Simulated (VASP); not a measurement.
VASP runs on As$_{2}$S$_{3}$ (space group P-1) share one base input (PBEsol GGA, plane waves, VASP's PBE PAW potentials (set 64)) and change the settings named in each case.

POSCAR:
```
As2S3
1
    5.7561770000     0.0000000000     0.0000000000
    0.0139290000     8.8673700000     0.0000000000
    2.4004610000     2.0404930000    10.0070100000
As S
8 12
Direct
  0.6073000000   0.6409600000   0.3246000000
  0.3927000000   0.3590400000   0.6754000000
  0.1798400000   0.8280800000   0.1664000000
  0.8201600000   0.1719200000   0.8336000000
  0.6237800000   0.3248700000   0.1699100000
  0.3762200000   0.6751300000   0.8300900000
  0.0665200000   0.1392800000   0.3285700000
  0.9334800000   0.8607200000   0.6714300000
  0.0964400000   0.0776400000   0.1266600000
  0.9035600000   0.9223600000   0.8733400000
  0.4936500000   0.8775900000   0.2462500000
  0.5063500000   0.1224100000   0.7537500000
  0.2455700000   0.3759900000   0.2536300000
  0.7544300000   0.6240100000   0.7463700000
  0.9400900000   0.7297700000   0.3681500000
  0.0599100000   0.2702300000   0.6318500000
  0.6979100000   0.2293200000   0.3715400000
  0.3020900000   0.7706800000   0.6284600000
  0.7449600000   0.5739400000   0.1248300000
  0.2550400000   0.4260600000   0.8751700000
```

### INCAR
```
SYSTEM = As2S3
PREC = Accurate
ENCUT = 300
EDIFF = 1E-6
NELM = 100
ALGO = Normal
LREAL = Auto
LASPH = .TRUE.
ISMEAR = 0
SIGMA = 0.01
GGA = PS
LMAXMIX = 4
LWAVE = .FALSE.
LCHARG = .FALSE.
ISIF = 2
```

KPOINTS:
```
kpoints
0
G
  4 3 2
```

POTCAR, in this order: As S (PBE.64 set). Program: vasp_std.

```csv
change,E(σ→0) (eV/atom),pressure (GPa),largest force (eV/Å),−TS (eV)
base run,-4.7734,1.48,0.636,0.0000
"EDIFF = 1E-09, ENCUT = 420, KPOINTS 6×5×3 Γ-centred mesh",-4.7759,1.62,0.631,0.0000
"ENCUT = 210, ISMEAR = 1, SIGMA = 0.272, KPOINTS 8×8×8 Γ-centred mesh shifted by (0.5, 0.5, 0.5)",-4.7515,-1.06,0.678,0.0453
"EDIFF = 1E-04, ENCUT = 150, GGA removed, SIGMA = 0.136, KPOINTS 2×2×2 Γ-centred mesh, POTCAR As S (LDA.64 set)",-5.0477,-10.21,0.642,0.0000
"ENCUT = 180, ISMEAR = 1, SIGMA = 0.5, KPOINTS 6×6×6 Γ-centred mesh shifted by (0.5, 0.5, 0.5)",-4.7390,-3.79,0.667,0.2078
"ENCUT = 240, GGA removed, KPOINTS 2×2×2 Γ-centred mesh, POTCAR As S (LDA.64 set)",-5.0317,[?],[?],0.0000
```

Question: What belongs in the gaps?

Answer: 
- ENCUT = 240, GGA removed, KPOINTS 2×2×2 Γ-centred mesh, POTCAR As S (LDA.64 set), pressure (GPa): -1.21
- ENCUT = 240, GGA removed, KPOINTS 2×2×2 Γ-centred mesh, POTCAR As S (LDA.64 set), largest force (eV/Å): 0.538

Energies of different potentials or functionals have different zeros. At cutoffs of 240 eV and below, the small basis adds a Pulay stress that pulls the pressure down by an amount that can reach several GPa, so these pressures are not those of the functional. With ISMEAR = 1, the −TS column is the Methfessel–Paxton smearing term, which can be positive and is no physical entropy.

Left out are runs that ran out of time, are held back, or changed the cell or the kind of run, fixed moments of cells without a moment, rows past the twelfth, gaps on odd meshes, pressures of charged cells and columns that move by less than the noise.

The structure comes from a computed database's As2S3 entry; how it stands against other phases isn't given here. The cell was not relaxed at this level, forces remain on its atoms, its lattice was scaled by up to 2.5 %.
